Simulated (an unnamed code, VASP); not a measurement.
# CoSi2 (CoSi2 strained to the junction's net): VASP beside the unnamed code, part 2 of 2

One calculation is typed for both programs; each brings its own data sets. How far apart do they land? The cell is generated by rule, not measured, and may not be a known phase. Of the first pair: The structure shown is the start of the unnamed-code relaxation below; VASP solves that cell, so the two are compared at the walk's first step.

VASP 6.6.1 and the unnamed code.

So far: Set-up; the unnamed code: relaxation, PBE; VASP: single point, PBE, start cell, pair 1.

## Step 3: VASP: single point, PBE, start cell, pair 1 (continued)

Level of this step: PBE, no spin polarisation; plane waves and PAW (Si, Co); invented cell (VASP).

Numbers of over 12 decimals in the logs are rounded to 6 here.

OUTCAR, selected parts (step 3):

```text
ion  position               nearest neighbor table
   1  0.000  0.000  0.000-   9 2.31   7 2.34   7 2.34   7 2.34   6 2.69   2 2.69   6 2.69   2 2.69
                             2 2.69   6 2.69
   2  0.333  0.667  0.167-   8 2.31   7 2.34   7 2.34   7 2.34   1 2.69   1 2.69   3 2.69   1 2.69
                             3 2.69   3 2.69
   3  0.667  0.333  0.333-   7 2.31   8 2.34   8 2.34   8 2.34   4 2.69   4 2.69   2 2.69   4 2.69
                             2 2.69   2 2.69
   4  0.000  0.000  0.500-   9 2.31   8 2.34   8 2.34   8 2.34   3 2.69   3 2.69   5 2.69   5 2.69
                             5 2.69   3 2.69
   5  0.333  0.667  0.667-   8 2.31   9 2.34   9 2.34   9 2.34   4 2.69   4 2.69   6 2.69   4 2.69
                             6 2.69   6 2.69
   6  0.667  0.333  0.833-   7 2.31   9 2.34   9 2.34   9 2.34   1 2.69   1 2.69   5 2.69   1 2.69
                             5 2.69   5 2.69
   7  0.667  0.333  0.083-   6 2.31   3 2.31   2 2.34   1 2.34   1 2.34   1 2.34   2 2.34   2 2.34

  LATTYP: Found a hexagonal cell.
 ALAT       =     3.8220000000
 C/A-ratio  =     2.4147257980

 Subroutine GETGRP returns: Found 12 space group operations
 (whereof  6 operations were pure point group operations)

The static configuration has the point symmetry C_3v.
 The point group associated with its full space group is D_3d.

 Found     50 irreducible k-points:

   k-points           NKPTS =     50   k-points in BZ     NKDIM =     50   number of bands    NBANDS=     34

   dimension x,y,z NGX =    28 NGY =   28 NGZ =   70
   dimension x,y,z NGXF=    56 NGYF=   56 NGZF=  140

   ENCUT  =  520.0 eV  38.22 Ry    6.18 a.u.   7.11  7.11 17.16*2*pi/ulx,y,z

   NELECT =      51.0000    total number of electrons

 k-points in reciprocal lattice and weights: Automatic mesh
   0.00000000  0.00000000  0.00000000       0.002
   0.08333333 -0.00000000  0.00000000       0.014
   0.16666667 -0.00000000  0.00000000       0.014
   0.25000000  0.00000000  0.00000000       0.014
   0.33333333  0.00000000  0.00000000       0.014
   0.41666667 -0.00000000  0.00000000       0.014
   0.50000000  0.00000000  0.00000000       0.007
   0.08333333  0.08333333  0.00000000       0.014
   0.16666667  0.08333333  0.00000000       0.028
[...]
-0.25000000 -0.41666667  0.33333333       0.028
   0.33333333  0.33333333  0.33333333       0.009

 average (electrostatic) potential at core
       1 -79.6424       2 -79.6424       3 -79.6424       4 -79.6424       5 -79.6424
       6 -79.6424       7 -78.4169       8 -78.4169       9 -78.4169

 E-fermi :   9.9088

 k-point     1 :       0.0000    0.0000    0.0000
  band No.  band energies     occupation
    ...
     16       7.9546      2.00000
     17       8.0535      2.00000
     18       8.0535      2.00000
     19       8.3035      2.00000
     20       8.3035      2.00000
     21      10.3165      0.03335
     22      10.3165      0.03335
     23      10.3165      0.03335
     24      10.3166      0.03335
     25      10.5343      0.00384
    ...

 k-point     2 :       0.0833   -0.0000    0.0000
  band No.  band energies     occupation
    ...
     18       8.1864      2.00000
     19       8.2450      2.00000
     20       8.2528      2.00000
     21       9.6686      1.83404
     22       9.8170      1.42957
     23      10.3122      0.03479
     24      10.5817      0.00239
     25      10.6236      0.00157
     26      11.9968      0.00000
     27      12.1399      0.00000
    ...

 k-point     3 :       0.1667   -0.0000    0.0000
  band No.  band energies     occupation
    ...
     19       8.3146      2.00000
     20       8.3485      2.00000
     21       9.1292      1.99918
     22       9.2787      1.99634
     23       9.8506      1.28330
     24      10.2751      0.05007
     25      10.4909      0.00592
     26      11.3800      0.00000
     27      11.4154      0.00000
     28      11.8367      0.00000
    ...

  Total       -2.3963586     -2.3963585      0.5826822      0.0000000     -0.0000000      0.0000000
  in kB      -32.8845502    -32.8845483      7.9959829      0.0000000     -0.0000000      0.0000000
  external PRESSURE =     -19.2577052 kB  Pullay stress =       0.0000000 kB

  energy-cutoff  :      520.00
  volume of cell :      116.75
      direct lattice vectors                 reciprocal lattice vectors
     3.822000000  0.000000000  0.000000000     0.261643119  0.151059729  0.000000000
    -1.911000000  3.309949000  0.000000000     0.000000000  0.302119459  0.000000000
     0.000000000  0.000000000  9.229082000     0.000000000  0.000000000  0.108353138

 POSITION                                       TOTAL-FORCE (eV/Angst)
 -----------------------------------------------------------------------------------
      0.00000      0.00000      0.00000         0.000000      0.000000      0.151401
      0.00000      2.20663      1.53818        -0.000000      0.000000     -0.151401
      1.91100      1.10332      3.07636         0.000000      0.000000      0.151401
      0.00000      0.00000      4.61454        -0.000000      0.000000     -0.151401
      0.00000      2.20663      6.15272         0.000000      0.000000      0.151401
      1.91100      1.10332      7.69090        -0.000000      0.000000     -0.151401
      1.91100      1.10332      0.76909        -0.000000     -0.000000     -0.000000
      0.00000      2.20663      3.84545        -0.000000      0.000000     -0.000000
      0.00000      0.00000      6.92181         0.000000      0.000000     -0.000000
 -----------------------------------------------------------------------------------
    total drift:                               -0.000000     -0.000000      0.000013

  FREE ENERGIE OF THE ION-ELECTRON SYSTEM (eV)
  ---------------------------------------------------
  free  energy   TOTEN  =       -57.9349548602 eV

  energy  without entropy=      -57.8360864557  energy(sigma->0) =      -57.88552066

 total charge
# of ion       s       p       d       tot
------------------------------------------
    1        0.718   0.864   0.000   1.582
    2        0.718   0.864   0.000   1.582
    3        0.718   0.864   0.000   1.582
    4        0.718   0.864   0.000   1.582
    5        0.718   0.864   0.000   1.582
    6        0.718   0.864   0.000   1.582
    7        0.534   0.704   7.582   8.820
    8        0.534   0.704   7.582   8.820
    9        0.534   0.704   7.582   8.820
--------------------------------------------------
tot          5.909   7.297  22.746  35.952

[... 3 further parts left out ...]
```

This run has no spin polarisation, so a moment on Co, if there is one, isn't seen. Its electron count is odd, so without a moment it is a metal by construction.

## Step 4: Comparison

Known differences besides the potentials themselves: the data sets hold 75 valence electrons in the unnamed code (on its default PAW (the set named soft_2) files) and 51 in VASP; the cutoff is 420 eV in the unnamed code and 520 eV in VASP. Total energies have different zeros and are not compared.

Forces (eV/Å; atoms numbered as in POSCAR):

| atom | unnamed code x, y, z | VASP x, y, z |
| --- | --- | --- |
| Si1 | 0.000, 0.000, 0.152 | 0.000, 0.000, 0.151 |
| Si2 | 0.000, 0.000, -0.152 | 0.000, 0.000, -0.151 |
| Si3 | 0.000, 0.000, 0.152 | 0.000, 0.000, 0.151 |
| Si4 | 0.000, 0.000, -0.152 | 0.000, 0.000, -0.151 |
| Si5 | 0.000, 0.000, 0.152 | 0.000, 0.000, 0.151 |
| Si6 | 0.000, 0.000, -0.152 | 0.000, 0.000, -0.151 |
| Co7 | 0.000, 0.000, 0.000 | 0.000, 0.000, 0.000 |
| Co8 | 0.000, 0.000, 0.000 | 0.000, 0.000, 0.000 |
| Co9 | 0.000, 0.000, 0.000 | 0.000, 0.000, 0.000 |

The forces differ by 0.1 meV/Å r.m.s., which is 0.2 % of the r.m.s. force of 0.071 eV/Å (both taken over all components).

## Step 5: unnamed code: relaxation, PBE

This run makes the geometry at which the two programs are then compared.

The structure compared here is the end of the unnamed-code relaxation.

This is the run of step 2 again, met here at its other cell.

## Step 6: VASP: single point, PBE, cell relaxed in part, pair 2

The same cell, functional, mesh and smearing now go to VASP, with its own data sets.

Contents of INCAR:

```
SYSTEM = CoSi2
PREC = Accurate
ENCUT = 600
EDIFF = 1E-06
NELM = 120
ISMEAR = -1
SIGMA = 0.1
LREAL = .FALSE.
ALGO = Normal
GGA = PE
NBANDS = 34
LASPH = .TRUE.
LORBIT = 11
LWAVE = .FALSE.
LCHARG = .FALSE.
ISIF = 2
GGA_COMPAT = .FALSE.
KPAR = 2
```

Contents of POSCAR:

```
CoSi2
1.0
    3.8220000000      0.0000000000      0.0000000000
   -1.9110000000      3.3099490933      0.0000000000
    0.0000000000      0.0000000000      9.2230045880
Si Co
6 3
Direct
    0.0000000000      0.0000000000      0.0014974037
    0.3333333333      0.6666666667      0.1651692629
    0.6666666667      0.3333333333      0.3348307371
    0.0000000000      0.0000000000      0.4985025963
    0.3333333333      0.6666666667      0.6681640704
    0.6666666667      0.3333333333      0.8318359296
    0.6666666667      0.3333333333      0.0833333333
    0.3333333333      0.6666666667      0.4166666667
    0.0000000000      0.0000000000      0.7500000000
```

Contents of KPOINTS:

```
Automatic mesh
0
Gamma
12 12 3
0 0 0
```

The projector-augmented-wave data sets are Si and Co (PBE family, release 64).

Launch:

```sh
$ mpirun -np 2 vasp_std
```

Output:

```text
[... set-up lines as in an earlier step ...]
 entering main loop
       N       E                     dE             d eps       ncg     rms          rms(c)
DAV:   1     0.347170698533E+03    0.34717E+03   -0.23007E+04  3400   0.169E+03
DAV:   2    -0.313120386835E+02   -0.37848E+03   -0.36315E+03  3400   0.364E+02
DAV:   3    -0.608555734503E+02   -0.29544E+02   -0.28150E+02  4082   0.116E+02
DAV:   4    -0.621613987846E+02   -0.13058E+01   -0.12917E+01  4286   0.229E+01
[...]
DAV:  14    -0.579408560689E+02    0.12693E-03   -0.42911E-04  5258   0.269E-01    0.259E-02
DAV:  15    -0.579408590331E+02   -0.29641E-05   -0.28402E-05  3962   0.266E-02    0.100E-02
DAV:  16    -0.579408596442E+02   -0.61117E-06   -0.63344E-07  2142   0.735E-03
   1 F= -.57940860E+02 E0= -.57891633E+02  d E =-.984529E-01
```

Hardware: 2 MPI ranks of Intel Xeon 6975P-C (Granite Rapids), shared host.

From OUTCAR (step 6):

```text
  Total       -2.0040221     -2.0040221     -0.0771168      0.0000000      0.0000000     -0.0000000
  in kB      -27.5187476    -27.5187476     -1.0589494      0.0000000      0.0000000     -0.0000000
  external PRESSURE =     -18.6988148 kB  Pullay stress =       0.0000000 kB

 POSITION                                       TOTAL-FORCE (eV/Angst)
 -----------------------------------------------------------------------------------
      0.00000      0.00000      0.01381        -0.000000     -0.000000      0.000709
     -0.00000      2.20663      1.52336        -0.000000      0.000000     -0.000709
      1.91100      1.10332      3.08815        -0.000000     -0.000000      0.000709
      0.00000      0.00000      4.59769         0.000000     -0.000000     -0.000709
     -0.00000      2.20663      6.16248        -0.000000     -0.000000      0.000709
      1.91100      1.10332      7.67203         0.000000      0.000000     -0.000709
      1.91100      1.10332      0.76858         0.000000     -0.000000      0.000000
     -0.00000      2.20663      3.84292        -0.000000     -0.000000      0.000000
      0.00000      0.00000      6.91725         0.000000     -0.000000      0.000000
 -----------------------------------------------------------------------------------
    total drift:                                0.000000     -0.000000      0.000000

  FREE ENERGIE OF THE ION-ELECTRON SYSTEM (eV)
  ---------------------------------------------------
  free  energy   TOTEN  =       -57.9408596442 eV

  energy  without entropy=      -57.8424067399  energy(sigma->0) =      -57.89163319

[... 1 part as in an earlier step ...]

[... 2 further parts left out ...]
[key lines of the parts left out:]
E-fermi :   9.9155
```

The run ends at a pressure of -1.87 GPa, with forces up to 7.1e-4 eV/Å.

## Step 7: Differences

What differs besides the data sets and the points named for the pairs above, as far as they apply: the data sets hold 75 valence electrons in the unnamed code (on its default PAW (the set named soft_2) files) and 51 in VASP; the cutoff is 420 eV in the unnamed code and 600 eV in VASP; the unnamed code's pressure holds a Pulay correction, VASP's none. Total energies have different zeros and are not compared.

Compared:

| quantity | unnamed code | VASP | difference |
| --- | --- | --- | --- |
| pressure (GPa) | -1.74 | -1.87 | +0.13 |

## Step 8: Results

```
r.m.s. force difference (single point, PBE, start cell, pair 1)          : 0.12 meV/Å
difference in pressure (single point, PBE, cell relaxed in part, pair 2) : 0.13 GPa
```

In words: The difference in pressure is 0.13 GPa (single point, PBE, cell relaxed in part, pair 2), within the 1 GPa picked in this series as the mark of a large difference. The data sets hold unlike numbers of valence electrons (75 in the unnamed code and 51 in VASP), so part of the differences may come from the potentials. How closely two codes agree says nothing of how well the functional describes the real material.

[Lines on the potential files, build, host, timing and source positions are cut from VASP's logs without a mark.]

[Logs are printed without paths, hosts, clocks, repeated set-up lines and the standing remarks that a program may print on its own settings, such as how far it seeks lower states.]

[Hosts, paths, dates, database ids (printed as entryN), source tags and the programs' standing remarks are cut or masked in the printed files.]

[VASP runs that did not converge can be left out without a line of their own.]
